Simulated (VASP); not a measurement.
# GePd (Pm-3m) in VASP: notebook

GePd is run at these levels: PBE-based screened hybrid with 25 % exact exchange; tasks: single point, relaxation of cell and atoms.

Everything below comes from runs of VASP 6.6.1. Logs are shortened: lines on timing, memory, paths and dates and some standing lists are left out, and cuts for length are marked.

### 1 The cell of the first run

Symmetry: Pm-3m, No. 221, cubic system. Conventional cell: a = 3.119 Å, b = 3.119 Å, c = 3.119 Å, α = 90.00°, β = 90.00°, γ = 90.00°. Ge (site symmetry m-3m) has 8 Pd at 2.70 Å and 6 Ge at 3.12 Å within 3.6 Å. Within 3.6 Å of Pd (site symmetry m-3m) lie 8 Ge at 2.70 Å and 6 Pd at 3.12 Å.

### 2 Single point, PBE-based screened hybrid with 25 % exact exchange

Contents of POSCAR:

```
GePd
1.0
    3.1185711137      0.0000000000      0.0000000000
    0.0000000000      3.1185711137      0.0000000000
    0.0000000000      0.0000000000      3.1185711137
Ge Pd
1 1
Direct
    0.0000000000      0.0000000000      0.0000000000
    0.5000000000      0.5000000000      0.5000000000
```

Contents of INCAR.step1:

```
SYSTEM = GePd
  PREC = Accurate
  ENCUT = 520
  EDIFF = 1E-5
  ISMEAR = -1
  SIGMA = 0.05
  LREAL = .False.
  LASPH = .True.
  NELM = 60
  ALGO = Normal
  ISIF = 2
  LWAVE = .True.
  NBANDS = 19
  GGA = PE
```

Contents of INCAR.step2:

```
SYSTEM = GePd
  PREC = Accurate
  ENCUT = 520
  EDIFF = 1E-6
  ISMEAR = -1
  SIGMA = 0.05
  LREAL = .False.
  LASPH = .True.
  NELM = 60
  ALGO = Normal
  ISIF = 2
  LWAVE = .False.
  LCHARG = .True.
  GGA = PE
  LHFCALC = .True.
  AEXX = 0.25
  HFSCREEN = 0.3
  PRECFOCK = Normal
  LELF = .True.
  LVHAR = .True.
  NBANDS = 19
  ISTART = 1
```

Contents of KPOINTS:

```
Automatic mesh
0
Gamma
  4 4 4
  0 0 0
```

Potentials or basis: VASP PAW PBE potentials, release 64 (Ge_d, Pd).

Command:

```bash
cat potpaw_PBE.64/Ge_d/POTCAR potpaw_PBE.64/Pd/POTCAR > POTCAR
cp INCAR.step1 INCAR
mpirun -np 1 vasp_std > vasp.out
cp INCAR.step2 INCAR
mpirun -np 1 vasp_std > vasp.out
```

OUTCAR:

```text
SYSTEM = GePd
   PREC = Accurate
   ENCUT = 520
   EDIFF = 1E-6
   ISMEAR = -1
   LREAL = .False.
   LASPH = .True.
   NELM = 60
   ISIF = 2
   GGA = PE
   LHFCALC = .True.
   AEXX = 0.25
   HFSCREEN = 0.3
   PRECFOCK = Normal
   ISTART = 1

 ion  position               nearest neighbor table
   1  0.000  0.000  0.000-   2 2.70   2 2.70   2 2.70   2 2.70   2 2.70   2 2.70   2 2.70   2 2.70

   2  0.500  0.500  0.500-   1 2.70   1 2.70   1 2.70   1 2.70   1 2.70   1 2.70   1 2.70   1 2.70

  LATTYP: Found a simple cubic cell.
 ALAT       =     3.1185711137

  Lattice vectors:

 A1 = (   3.1185711137,   0.0000000000,   0.0000000000)
 A2 = (   0.0000000000,   3.1185711137,   0.0000000000)
 A3 = (   0.0000000000,   0.0000000000,   3.1185711137)

Analysis of symmetry for initial positions (statically):
=====================================================================
 Subroutine PRICEL returns:
 Original cell was already a primitive cell.

 Routine SETGRP: Setting up the symmetry group for a
 simple cubic supercell.

 Subroutine GETGRP returns: Found 48 space group operations
 (whereof 48 operations were pure point group operations)
 out of a pool of 48 trial point group operations.

The static configuration has the point symmetry O_h .

Analysis of symmetry for dynamics (positions and initial velocities):
=====================================================================
 Subroutine PRICEL returns:
 Original cell was already a primitive cell.

 Routine SETGRP: Setting up the symmetry group for a
 simple cubic supercell.

 Subroutine GETGRP returns: Found 48 space group operations
 (whereof 48 operations were pure point group operations)
 out of a pool of 48 trial point group operations.

The dynamic configuration has the point symmetry O_h .

 Subroutine INISYM returns: Found 48 space group operations
 (whereof 48 operations are pure point group operations),
 and found     1 'primitive' translations

----------------------------------------------------------------------------------------

                                     Primitive cell

  volume of cell :      30.3296

  direct lattice vectors                    reciprocal lattice vectors
     3.118571114  0.000000000  0.000000000     0.320659675  0.000000000  0.000000000
     0.000000000  3.118571114  0.000000000     0.000000000  0.320659675  0.000000000
     0.000000000  0.000000000  3.118571114     0.000000000  0.000000000  0.320659675

  length of vectors
     3.118571114  3.118571114  3.118571114     0.320659675  0.320659675  0.320659675

  position of ions in fractional coordinates (direct lattice)
     0.000000000  0.000000000  0.000000000
     0.500000000  0.500000000  0.500000000

  ion indices of the primitive-cell ions
   primitive index   ion index
                 1           1
                 2           2

----------------------------------------------------------------------------------------

 KPOINTS: Automatic mesh

Automatic generation of k-mesh.
 Grid dimensions read from file:
 generate k-points for:    4    4    4

 Generating k-lattice:

  Cartesian coordinates                     Fractional coordinates (reciprocal lattice)
     0.080164919  0.000000000  0.000000000     0.250000000  0.000000000  0.000000000
     0.000000000  0.080164919  0.000000000     0.000000000  0.250000000  0.000000000
     0.000000000  0.000000000  0.080164919     0.000000000  0.000000000  0.250000000

  Length of vectors
     0.080164919  0.080164919  0.080164919

  Shift w.r.t. Gamma in fractional coordinates (k-lattice)
     0.000000000  0.000000000  0.000000000

 Subroutine IBZKPT returns following result:
 ===========================================

 Found     10 irreducible k-points:

 Following reciprocal coordinates:
            Coordinates               Weight
  0.000000  0.000000  0.000000      1.000000
  0.250000  0.000000  0.000000      6.000000
  0.500000  0.000000  0.000000      3.000000
  0.250000  0.250000  0.000000     12.000000
  0.500000  0.250000  0.000000     12.000000
  0.500000  0.500000  0.000000      3.000000
  0.250000  0.250000  0.250000      8.000000
  0.500000  0.250000  0.250000     12.000000
  0.500000  0.500000  0.250000      6.000000
  0.500000  0.500000  0.500000      1.000000
   k-points           NKPTS =     10   k-points in BZ     NKDIM =     64   number of bands    NBANDS=     19
   number of dos      NEDOS =    301   number of ions     NIONS =      2
   total plane-waves  NPLWV =  13824
   dimension x,y,z NGX =    24 NGY =   24 NGZ =   24
   dimension x,y,z NGXF=    48 NGYF=   48 NGZF=   48
   ions per type =               1   1
   NGX,Y,Z   is equivalent  to a cutoff of  12.79, 12.79, 12.79 a.u.
   NGXF,Y,Z  is equivalent  to a cutoff of  25.59, 25.59, 25.59 a.u.
 SYSTEM =  GePd
   PREC   = accura    normal or accurate (medium, high low for compatibility)
   ISTART =      1    job   : 0-new  1-cont  2-samecut
   ICHARG =      0    charge: 1-file 2-atom 10-const
   ISPIN  =      1    spin polarized calculation?
   LNONCOLLINEAR =      F non collinear calculations
   LSORBIT =      F    spin-orbit coupling
   LASPH  =      T    aspherical Exc in radial PAW
   ENCUT  =  520.0 eV  38.22 Ry    6.18 a.u.   5.80  5.80  5.80*2*pi/ulx,y,z
   NELM   =     60;   NELMIN=  2; NELMDL=  0     # of ELM steps
   EDIFF  = 0.1E-05   stopping-criterion for ELM
   LREAL  =      F    real-space projection
   EDIFFG = 0.1E-04   stopping-criterion for IOM
   NSW    =      0    number of steps for IOM
   IBRION =     -1    ionic relax: 0-MD 1-quasi-New 2-CG
   NFREE  =      0    steps in history (QN), initial steepest desc. (CG)
   ISIF   =      2    stress and relaxation
   ISYM   =      3    0-nonsym 1-usesym 2-fastsym
   POTIM  = 0.5000    time-step for ionic-motion
   TEBEG  =    0.0;   TEEND  =   0.0 temperature during run
   PSTRESS=    0.0 pullay stress
   NELECT =      24.0000    total number of electrons
   NUPDOWN=      -1.0000    fix difference up-down
   EMIN   =  10.00;   EMAX   =-10.00  energy-range for DOS
   EFERMI =   0.00;   METHOD = LEGACY
   ISMEAR =    -1;   SIGMA  =   0.05  broadening in eV -4-tet -1-fermi 0-gaus
   EFERMI_NEDOS =   21; number of points for ismear=-14 and -15
   IALGO  =     38    algorithm
   IMIX   =      1    mixing-type and parameters
     AMIX     =   0.40;   BMIX     =  1.00
     AMIX_MAG =   1.60;   BMIX_MAG =  1.00
  volume/ion in A,a.u.               =      15.16       102.34
  Fermi-wavevector in a.u.,A,eV,Ry     =   1.514222  2.861465 31.196373  2.292869
  Thomas-Fermi vector in A             =   2.623909
   LORBIT       =      0    0 simple, 1 ext, 2 COOP (PROOUT), +10 PAW based schemes
   GGA     = PE    functional components
   LHFCALC =     T    Hartree Fock is set to
   PRECFOCK=normal    Normal, Fast or Accurate (Low or Medium for compatibility)
   ENCUT4O =  -1.0   cutoff for four orbital integrals eV
   NKREDX  =     1    reduce k-point grid by
   NKREDY  =     1    reduce k-point grid by
   NKREDZ  =     1    reduce k-point grid by
   AEXX    =    0.2500 exact exchange contribution
   HFSCREEN=    0.3000 screening length (either q_TF or 0.3 A-1)
   HFSCREENC=   0.3000 screening length for correlation (either q_TF or 0.3 A-1)
   ENCUTFOCK=  -1.0 apply spherical cutoff to Coloumb kernel
   IVDW    =     0    specifies the selected vdW correction
   LEPSILON=     F    determine dielectric tensor
   LRPA    =     F    only Hartree local field effects (RPA)
 non-spin polarized calculation
  energy-cutoff  :      520.00
  volume of cell :       30.33
 maximum number of plane-waves:       840
 NGX is ok and might be reduce to    24
  NGX = 18; NGY = 18; NGZ = 18

 number of electron      24.0000033 magnetization

 Free energy of the ion-electron system (eV)
  ---------------------------------------------------
  ext. energy  EPLUGINS =         0.00000000
  ---------------------------------------------------
  free energy    TOTEN  =       -11.54853272 eV

  energy without entropy =      -11.54359539  energy(sigma->0) =      -11.54606406

 E-fermi :  10.1201     XC(G=0): -10.5282

 val. band max:        9.4425111143   @ k =   0.2500   0.2500   0.0000
 cond. band min:      10.2189124324   @ k =   0.2500   0.2500   0.2500
 fundamental gap:      0.7764013181
 Fermi energy:        10.1201489717

 k-point     1 :       0.0000    0.0000    0.0000
  band No.  band energies     occupation
      1     -18.6847      2.00000
      2     -18.6847      2.00000
      3     -18.6261      2.00000
      4     -18.6261      2.00000
      5     -18.6261      2.00000
      6      -4.0972      2.00000
[... 11 lines left out ...]
     18      28.8918      0.00000
     19      28.8918      0.00000

 k-point     2 :       0.2500    0.0000    0.0000
  band No.  band energies     occupation
      1     -18.6820      2.00000
      2     -18.6536      2.00000
      3     -18.6344      2.00000
      4     -18.6344      2.00000
      5     -18.6242      2.00000
      6      -3.0424      2.00000
[... 11 lines left out ...]
     18      24.7210      0.00000
     19      24.7210      0.00000

 k-point     3 :       0.5000    0.0000    0.0000
  band No.  band energies     occupation
      1     -18.6793      2.00000
      2     -18.6427      2.00000
      3     -18.6427      2.00000
      4     -18.6226      2.00000
      5     -18.6223      2.00000
      6      -0.9837      2.00000
[... 11 lines left out ...]
     18      20.5604      0.00000
     19      22.5205      0.00000

 k-point     4 :       0.2500    0.2500    0.0000
  band No.  band energies     occupation
      1     -18.6664      2.00000
      2     -18.6460      2.00000
      3     -18.6364      2.00000
      4     -18.6360      2.00000
      5     -18.6326      2.00000
      6      -2.1322      2.00000
[... 11 lines left out ...]
     18      24.9702      0.00000
     19      24.9819      0.00000

 k-point     5 :       0.5000    0.2500    0.0000
  band No.  band energies     occupation
      1     -18.6609      2.00000
      2     -18.6576      2.00000
      3     -18.6444      2.00000
      4     -18.6342      2.00000
      5     -18.6090      2.00000
      6      -0.6455      2.00000
[... 11 lines left out ...]
     18      23.8961      0.00000
     19      24.9455      0.00000

 k-point     6 :       0.5000    0.5000    0.0000
  band No.  band energies     occupation
      1     -18.6724      2.00000
      2     -18.6507      2.00000
      3     -18.6460      2.00000
      4     -18.6460      2.00000
      5     -18.5873      2.00000
      6      -0.2608      2.00000
[... 11 lines left out ...]
     18      23.7030      0.00000
     19      27.1408      0.00000

 k-point     7 :       0.2500    0.2500    0.2500
  band No.  band energies     occupation
      1     -18.6462      2.00000
      2     -18.6449      2.00000
      3     -18.6449      2.00000
      4     -18.6350      2.00000
      5     -18.6350      2.00000
      6      -1.3253      2.00000
[... 11 lines left out ...]
     18      25.4845      0.00000
     19      25.4846      0.00000

 k-point     8 :       0.5000    0.2500    0.2500
  band No.  band energies     occupation
      1     -18.6589      2.00000
      2     -18.6537      2.00000
      3     -18.6446      2.00000
      4     -18.6337      2.00000
      5     -18.6037      2.00000
      6      -0.0673      2.00000
[... 11 lines left out ...]
     18      25.9673      0.00000
     19      26.2550      0.00000

 k-point     9 :       0.5000    0.5000    0.2500
  band No.  band energies     occupation
      1     -18.6682      2.00000
      2     -18.6551      2.00000
      3     -18.6551      2.00000
      4     -18.6182      2.00000
      5     -18.5865      2.00000
      6       0.6720      2.00000
[... 11 lines left out ...]
     18      22.2035      0.00000
     19      29.1038      0.00000

 k-point    10 :       0.5000    0.5000    0.5000
  band No.  band energies     occupation
      1     -18.6641      2.00000
      2     -18.6641      2.00000
      3     -18.6641      2.00000
      4     -18.5857      2.00000
      5     -18.5857      2.00000
      6       2.7434      2.00000
[... 11 lines left out ...]
     18      18.2439      0.00000
     19      38.0990      0.00000

------------------------ aborting loop because EDIFF is reached ----------------------------------------

  FORCE on cell =-STRESS in cart. coord.  units (eV):
  Direction    XX          YY          ZZ          XY          YZ          ZX
  --------------------------------------------------------------------------------------
  -------------------------------------------------------------------------------------
  Total        0.1118789      0.1118789      0.1118789     -0.0000000     -0.0000000      0.0000000
  in kB        5.9100593      5.9100593      5.9100593     -0.0000000     -0.0000000      0.0000000
  external PRESSURE =       5.9100593 kB  Pullay stress =       0.0000000 kB

 VOLUME and BASIS-vectors are now :
 -----------------------------------------------------------------------------
  energy-cutoff  :      520.00
  volume of cell :       30.33
      direct lattice vectors                 reciprocal lattice vectors
     3.118571114  0.000000000  0.000000000     0.320659675  0.000000000  0.000000000
     0.000000000  3.118571114  0.000000000     0.000000000  0.320659675  0.000000000
     0.000000000  0.000000000  3.118571114     0.000000000  0.000000000  0.320659675

 POSITION                                       TOTAL-FORCE (eV/Angst)
 -----------------------------------------------------------------------------------
      0.00000      0.00000      0.00000         0.000000      0.000000      0.000000
      1.55929      1.55929      1.55929         0.000000      0.000000      0.000000
 -----------------------------------------------------------------------------------
    total drift:                               -0.000062     -0.000054     -0.000018

  FREE ENERGIE OF THE ION-ELECTRON SYSTEM (eV)
  ---------------------------------------------------
  free  energy   TOTEN  =       -11.5485327174 eV

  energy  without entropy=      -11.5435953939  energy(sigma->0) =      -11.54606406
```

Wall time 6.1 min (1 thread of Intel Xeon Platinum 8488C (Sapphire Rapids), shared host); peak memory 0.26 GiB.

Results:

* Free energy: -11.5485 eV
* Pressure: 0.6 GPa
* Band gap on the k mesh: zero (bands 12 and 13 overlap by 4.09 eV)

Levels at points of the mesh, in eV from the Fermi level:
```tsv
k point	band 8	band 9	band 10	band 11	band 12	band 13	band 14	band 15	band 16	band 17
(0.00, 0.00, 0.00)	-5.95	-3.52	-3.52	-3.52	2.12	2.12	2.12	7.44	9.66	9.66
(0.50, 0.00, 0.00)	-5.58	-4.94	-4.94	-3.45	-2.20	6.91	6.91	8.05	9.29	10.44
(0.50, 0.50, 0.00)	-4.69	-4.69	-4.29	-4.29	-2.87	-0.86	2.33	5.80	12.46	12.46
(0.50, 0.50, 0.50)	-7.38	-5.72	-2.80	-2.80	2.86	2.86	2.86	3.22	3.22	3.22
```

Caveat: the k points lie up to 0.50 Å⁻¹ apart, too coarse for converged energies and pressures of a metal; the PAW data sets were made with another functional, which shifts forces and pressure a little.

### 3 Relaxation of cell and atoms, PBE-based screened hybrid with 25 % exact exchange

This run uses another cell than the first one, of 15.95 Å³/atom.

Contents of POSCAR:

```
GePd
1.0
    3.1716700000      0.0000000000      0.0000000000
    0.0000000000      3.1716700000      0.0000000000
    0.0000000000      0.0000000000      3.1716700000
Ge Pd
1 1
Direct
    0.0000000000      0.0000000000      0.0000000000
    0.5000000000      0.5000000000      0.5000000000
```

Contents of INCAR.step1:

```
ALGO = Normal
EDIFF = 1E-5
ENCUT = 600
GGA = PE
ISMEAR = -1
LASPH = T
LCHARG = F
LREAL = F
LWAVE = T
NBANDS = 19
NELM = 100
PREC = Accurate
SIGMA = 0.05
```

Contents of INCAR.step2:

```
AEXX = 0.25
ALGO = Normal
EDIFF = 1E-6
EDIFFG = -0.01
ENCUT = 600
GGA = PE
HFSCREEN = 0.3
IBRION = 2
ISIF = 3
ISMEAR = -1
ISTART = 1
LASPH = T
LCHARG = F
LHFCALC = T
LREAL = F
LWAVE = F
NELM = 100
NSW = 60
PREC = Accurate
PRECFOCK = Normal
SIGMA = 0.05
```

Contents of KPOINTS:

```
k-points
0
Gamma
  4 4 4
```

Potentials or basis: VASP PAW PBE potentials, release 64 (Ge_d, Pd).

Command:

```bash
cat potpaw_PBE.64/Ge_d/POTCAR potpaw_PBE.64/Pd/POTCAR > POTCAR
cp INCAR.step1 INCAR
mpirun -np 1 vasp_std > vasp.out
cp INCAR.step2 INCAR
mpirun -np 1 vasp_std > vasp.out
```

Run time: 28 min. Hardware: 1 thread of Intel Xeon Platinum 8488C (Sapphire Rapids), shared host; peak memory 0.28 GiB.

The run converged. Its results:

| Quantity | Value |
| --- | --- |
| Free energy | -11.5504 eV |
| Relaxed volume | 15.21 Å³/atom |
| Relaxed cell | a = 3.122 Å, b = 3.122 Å, c = 3.122 Å, α = 90.00°, β = 90.00°, γ = 90.00° |
| Space group after relaxing (to 0.1 Å) | Pm-3m (No. 221) |
| Energy gained by relaxing | 15.4 meV/atom |
| Ionic steps | 3 |
| Pressure after relaxing | 0.0 GPa |
| Band gap on the k mesh | zero (bands 12 and 13 overlap by 4.08 eV) |

Step by step:
```
step  energy change (eV)  largest force (eV/Å)  pressure (GPa)  volume (Å³)
   1              0.0000                0.0000           -6.28        31.91
   2             -0.0006                0.0000            7.81        29.10
   3             -0.0309                0.0000           -0.05        30.43
```

Final structure:
```
Ge Pd
1.0
     3.12200    0.00000    0.00000
     0.00000    3.12200    0.00000
     0.00000    0.00000    3.12200
Ge Pd
1 1
Direct
  0.00000 0.00000 0.00000
  0.50000 0.50000 0.50000
```

Levels at points of the mesh, in eV from the Fermi level:
```csv
k point,band 10,band 11,band 12,band 13,band 14,band 15
"(0.00, 0.00, 0.00)",-3.49,-3.49,2.13,2.13,2.13,7.41
"(0.50, 0.00, 0.00)",-4.91,-3.43,-2.18,6.90,6.90,8.06
"(0.50, 0.50, 0.00)",-4.27,-4.27,-2.85,-0.86,2.34,5.79
"(0.50, 0.50, 0.50)",-2.78,-2.78,2.87,2.87,2.87,3.22
```

Caveat: the k points lie up to 0.50 Å⁻¹ apart in the final cell, too coarse for converged energies and pressures of a metal; the PAW data sets were made with another functional, which shifts forces and pressure a little.

The gap in the log of VASP goes by the Fermi energy; the results here count the filled bands.